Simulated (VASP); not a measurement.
Calculation: SCAN meta-GGA, VASP's PBE PAW potentials (set 64) (plane waves; VASP 6.6.1).

The input files of a VASP run:

File POSCAR:
```
Na
1.0
 -2.1300000000   2.1300000000   2.1300000000
  2.1300000000  -2.1300000000   2.1300000000
  2.1300000000   2.1300000000  -2.1300000000
Na
1
Cartesian
  0.0000000000   0.0000000000   0.0000000000
```

### INCAR
```
ALGO = Normal
EDIFF = 1E-6
EDIFFG = -0.01
ENCUT = 520
IBRION = 2
ISIF = 3
ISMEAR = 1
LASPH = T
LCHARG = F
LMIXTAU = T
LREAL = F
LWAVE = F
METAGGA = SCAN
NELM = 100
NSW = 60
PREC = Accurate
SIGMA = 0.1
SYSTEM = Na
```

KPOINTS:
```
Automatic mesh
0
Gamma
11 11 11
0 0 0
```

POTCAR, in this order: Na_pv (PBE.64 set). Program: vasp_std.

The run wrote:

### OSZICAR
```
       N       E                     dE             d eps       ncg     rms          rms(c)
DAV:   1     0.181943784104E+02    0.18194E+02   -0.40161E+03   784   0.841E+02
DAV:   2    -0.421899117479E+01   -0.22413E+02   -0.22406E+02   819   0.146E+02
DAV:   3    -0.466407713810E+01   -0.44509E+00   -0.44509E+00  1078   0.293E+01
DAV:   4    -0.466797347472E+01   -0.38963E-02   -0.38963E-02  1008   0.234E+00
DAV:   5    -0.466803230936E+01   -0.58835E-04   -0.58835E-04  1029   0.235E-01    0.209E-01
DAV:   6    -0.400466973544E+01    0.66336E+00   -0.11854E-01   805   0.705E+00    0.323E-01
DAV:   7    -0.419630606306E+01   -0.19164E+00   -0.17118E-01   784   0.428E+00    0.258E-01
DAV:   8    -0.417021275732E+01    0.26093E-01   -0.72088E-03   819   0.101E+00    0.307E-01
DAV:   9    -0.422848789230E+01   -0.58275E-01   -0.56680E-02   812   0.337E+00    0.915E-02
DAV:  10    -0.422606208816E+01    0.24258E-02   -0.18648E-03   798   0.531E-01    0.813E-02
DAV:  11    -0.422581347914E+01    0.24861E-03   -0.61839E-03   798   0.907E-01    0.166E-02
DAV:  12    -0.420850903202E+01    0.17304E-01   -0.12978E-02   784   0.157E+00    0.131E-02
DAV:  13    -0.420830197435E+01    0.20706E-03   -0.18022E-04   826   0.180E-01    0.106E-02
DAV:  14    -0.420846058741E+01   -0.15861E-03   -0.45410E-04   784   0.297E-01    0.765E-03
DAV:  15    -0.420966939594E+01   -0.12088E-02   -0.27963E-03   784   0.644E-01    0.124E-02
DAV:  16    -0.420957913835E+01    0.90258E-04   -0.10285E-03   784   0.429E-01    0.132E-02
DAV:  17    -0.420913965583E+01    0.43948E-03   -0.30411E-03   784   0.771E-01    0.100E-02
DAV:  18    -0.420944109963E+01   -0.30144E-03   -0.56321E-04   784   0.279E-01    0.567E-03
DAV:  19    -0.420947181747E+01   -0.30718E-04   -0.18350E-05  1015   0.464E-02    0.562E-03
DAV:  20    -0.420951767383E+01   -0.45856E-04   -0.10556E-05   791   0.303E-02    0.587E-03
DAV:  21    -0.420951100602E+01    0.66678E-05   -0.26924E-05   784   0.562E-02    0.625E-03
DAV:  22    -0.420943368632E+01    0.77320E-04   -0.88385E-06   798   0.284E-02    0.653E-03
DAV:  23    -0.420961775937E+01   -0.18407E-03   -0.50529E-05   784   0.756E-02    0.515E-03
DAV:  24    -0.420971177039E+01   -0.94011E-04   -0.14997E-04   784   0.115E-01    0.412E-03
DAV:  25    -0.420970394323E+01    0.78272E-05   -0.31344E-05   784   0.832E-02    0.388E-03
DAV:  26    -0.420968486576E+01    0.19077E-04   -0.69752E-06   826   0.338E-02    0.332E-03
DAV:  27    -0.420958349945E+01    0.10137E-03   -0.30569E-05   784   0.685E-02    0.715E-04
DAV:  28    -0.420956495623E+01    0.18543E-04   -0.11411E-05   784   0.438E-02    0.114E-03
DAV:  29    -0.420957240335E+01   -0.74471E-05   -0.39270E-06   784   0.243E-02    0.877E-04
DAV:  30    -0.420959026866E+01   -0.17865E-04   -0.67095E-07   798   0.951E-03    0.377E-04
DAV:  31    -0.420959385793E+01   -0.35893E-05   -0.59628E-07   798   0.106E-02    0.268E-04
DAV:  32    -0.420959505062E+01   -0.11927E-05   -0.22709E-07   784   0.706E-03    0.214E-04
DAV:  33    -0.420959292041E+01    0.21302E-05   -0.40089E-07   798   0.892E-03    0.158E-04
DAV:  34    -0.420959264832E+01    0.27209E-06   -0.59703E-08   399   0.374E-03
   1 F= -.42095926E+01 E0= -.42094762E+01  d E =-.420959E+01
       N       E                     dE             d eps       ncg     rms          rms(c)
DAV:   1    -0.421373913639E+01   -0.41462E-02   -0.11690E-01   784   0.787E+00    0.405E-01
DAV:   2    -0.421098693111E+01    0.27522E-02   -0.41994E-03   784   0.134E+00    0.204E-01
DAV:   3    -0.420902767731E+01    0.19593E-02   -0.70005E-03   784   0.116E+00    0.273E-02
DAV:   4    -0.421070541143E+01   -0.16777E-02   -0.86198E-03   784   0.118E+00    0.588E-03
DAV:   5    -0.421058464140E+01    0.12077E-03   -0.57242E-03   784   0.108E+00    0.409E-03
DAV:   6    -0.421012331526E+01    0.46133E-03   -0.14170E-03   784   0.519E-01    0.201E-03
DAV:   7    -0.421016892694E+01   -0.45612E-04   -0.12436E-04   784   0.157E-01    0.147E-03
DAV:   8    -0.421022587006E+01   -0.56943E-04   -0.37439E-04   784   0.276E-01    0.808E-04
DAV:   9    -0.421019255319E+01    0.33317E-04   -0.32609E-05   784   0.893E-02    0.561E-04
DAV:  10    -0.421018581289E+01    0.67403E-05   -0.46205E-06   798   0.292E-02    0.512E-04
DAV:  11    -0.421015252828E+01    0.33285E-04   -0.10448E-05   784   0.551E-02    0.264E-04
DAV:  12    -0.421015750071E+01   -0.49724E-05   -0.15983E-06   784   0.197E-02    0.215E-04
DAV:  13    -0.421015658402E+01    0.91669E-06   -0.94152E-08   679   0.482E-03
   2 F= -.42101566E+01 E0= -.42100384E+01  d E =-.563936E-03
       N       E                     dE             d eps       ncg     rms          rms(c)
DAV:   1    -0.421086167419E+01   -0.70417E-03   -0.18665E-02   784   0.316E+00    0.161E-01
DAV:   2    -0.421049342486E+01    0.36825E-03   -0.65448E-04   784   0.530E-01    0.816E-02
DAV:   3    -0.421025347666E+01    0.23995E-03   -0.19447E-03   784   0.650E-01    0.102E-02
DAV:   4    -0.421046015090E+01   -0.20667E-03   -0.30731E-03   784   0.738E-01    0.271E-03
DAV:   5    -0.421034722513E+01    0.11293E-03   -0.48678E-04   784   0.313E-01    0.141E-03
DAV:   6    -0.421029227167E+01    0.54953E-04   -0.75540E-05   784   0.129E-01    0.519E-04
DAV:   7    -0.421032280431E+01   -0.30533E-04   -0.55593E-05   784   0.122E-01    0.462E-04
DAV:   8    -0.421031764226E+01    0.51621E-05   -0.91297E-05   784   0.150E-01    0.236E-04
DAV:   9    -0.421031120088E+01    0.64414E-05   -0.13188E-06   784   0.170E-02    0.262E-04
DAV:  10    -0.421031056328E+01    0.63759E-06   -0.50471E-06   784   0.360E-02
   3 F= -.42103106E+01 E0= -.42101917E+01  d E =-.717915E-03
       N       E                     dE             d eps       ncg     rms          rms(c)
DAV:   1    -0.421280413934E+01   -0.24929E-02   -0.74597E-02   784   0.630E+00    0.323E-01
DAV:   2    -0.421120012253E+01    0.16040E-02   -0.26496E-03   784   0.106E+00    0.164E-01
DAV:   3    -0.420989312595E+01    0.13070E-02   -0.48386E-03   784   0.999E-01    0.209E-02
DAV:   4    -0.421131305193E+01   -0.14199E-02   -0.81462E-03   784   0.122E+00    0.669E-03
DAV:   5    -0.421069406516E+01    0.61899E-03   -0.48673E-03   784   0.995E-01    0.292E-03
DAV:   6    -0.421046514876E+01    0.22892E-03   -0.52870E-04   784   0.327E-01    0.193E-03
DAV:   7    -0.421052744247E+01   -0.62294E-04   -0.40389E-05   784   0.850E-02    0.104E-03
DAV:   8    -0.421055880438E+01   -0.31362E-04   -0.14514E-04   784   0.166E-01    0.673E-04
DAV:   9    -0.421054297653E+01    0.15828E-04   -0.16973E-05   798   0.615E-02    0.487E-04
DAV:  10    -0.421054438996E+01   -0.14134E-05   -0.91729E-06   784   0.466E-02    0.407E-04
DAV:  11    -0.421052139544E+01    0.22995E-04   -0.52770E-06   784   0.370E-02    0.211E-04
DAV:  12    -0.421052072214E+01    0.67330E-06   -0.10277E-06   784   0.158E-02
   4 F= -.42105207E+01 E0= -.42104005E+01  d E =-.928074E-03
```

### OUTCAR
```
------------------------ aborting loop because EDIFF is reached ----------------------------------------
  FORCE on cell =-STRESS in cart. coord.  units (eV):
  Direction    XX          YY          ZZ          XY          YZ          ZX
  --------------------------------------------------------------------------------------
  Total        0.0039089      0.0039089      0.0039089     -0.0000000     -0.0000000      0.0000000
  in kB        0.1654182      0.1654182      0.1654182     -0.0000000     -0.0000000      0.0000000
  external PRESSURE =       0.1654182 kB  Pullay stress =       0.0000000 kB
  volume of cell :       37.86
      direct lattice vectors                 reciprocal lattice vectors
    -2.115318262  2.115318262  2.115318262     0.000000000  0.236371051  0.236371051
     2.115318262 -2.115318262  2.115318262     0.236371051  0.000000000  0.236371051
     2.115318262  2.115318262 -2.115318262     0.236371051  0.236371051  0.000000000
 POSITION                                       TOTAL-FORCE (eV/Angst)
 -----------------------------------------------------------------------------------
      4.23064      0.00000      0.00000        -0.000000     -0.000000     -0.000000
 -----------------------------------------------------------------------------------
    total drift:                                0.000000     -0.000000     -0.000000
  FREE ENERGIE OF THE ION-ELECTRON SYSTEM (eV)
  ---------------------------------------------------
  free  energy   TOTEN  =        -4.2105207221 eV

  energy  without entropy=       -4.2101601386  energy(sigma->0) =       -4.21040053

 reached required accuracy - stopping structural energy minimisation
```
(Selected blocks of OUTCAR.)

CONTCAR:
```
Na
   1.00000000000000
    -2.1153182618970621    2.1153182618970621    2.1153182618970621
     2.1153182618970621   -2.1153182618970621    2.1153182618970621
     2.1153182618970621    2.1153182618970621   -2.1153182618970621
  Na
     1
Direct
     0.0000000000000000    1.0000000000000000    1.0000000000000000
```

### OUTCAR
```
 val. band max:        0.2383532644   @ k =  -0.3636   0.4545   0.0909

 cond. band min:       0.3759728534   @ k =   0.1818   0.1818   0.1818


 Fermi energy:         0.2770408097

 k-point     1 :       0.0000    0.0000    0.0000
  band No.  band energies     occupation
      1     -25.7890      2.00000
      2     -25.7886      2.00000
      3     -25.7886      2.00000
      4      -3.0495      2.00000
      5      12.0352      0.00000
      6      12.0352      0.00000
      7      12.0364      0.00000

 k-point     2 :       0.0909    0.0000    0.0000
  band No.  band energies     occupation
      1     -25.7915      2.00000
      2     -25.7896      2.00000
      3     -25.7886      2.00000
      4      -2.9021      2.00000
      5      10.4166      0.00000
      6      11.2626      0.00000
      7      11.5808      0.00000

 k-point     3 :       0.1818    0.0000    0.0000
  band No.  band energies     occupation
      1     -25.7983      2.00000
      2     -25.7919      2.00000
      3     -25.7885      2.00000
      4      -2.4624      2.00000
      5       8.0475      0.00000
      6      10.2262      0.00000
      7      10.8470      0.00000

 k-point     4 :       0.2727    0.0000    0.0000
  band No.  band energies     occupation
      1     -25.8073      2.00000
      2     -25.7950      2.00000
      3     -25.7885      2.00000
      4      -1.7374      2.00000
      5       5.8389      0.00000
      6       9.4035      0.00000
      7      10.2328      0.00000

 k-point     5 :       0.3636    0.0000    0.0000
  band No.  band energies     occupation
      1     -25.8154      2.00000
      2     -25.7979      2.00000
      3     -25.7885      2.00000
      4      -0.7390      2.00000
      5       3.8484      0.00000
      6       8.8463      0.00000
      7       9.8121      0.00000

 k-point     6 :       0.4545    0.0000    0.0000
  band No.  band energies     occupation
      1     -25.8203      2.00000
...
```

Energy and stress use the plane-wave basis of the starting cell.

The compound is Na in the bcc structure. This run relaxes it. Na is a metal: the space between the printed valence band maximum and conduction band minimum comes from the finite k-mesh and isn't a band gap. Symmetry was kept, so distortions that lower it aren't found.
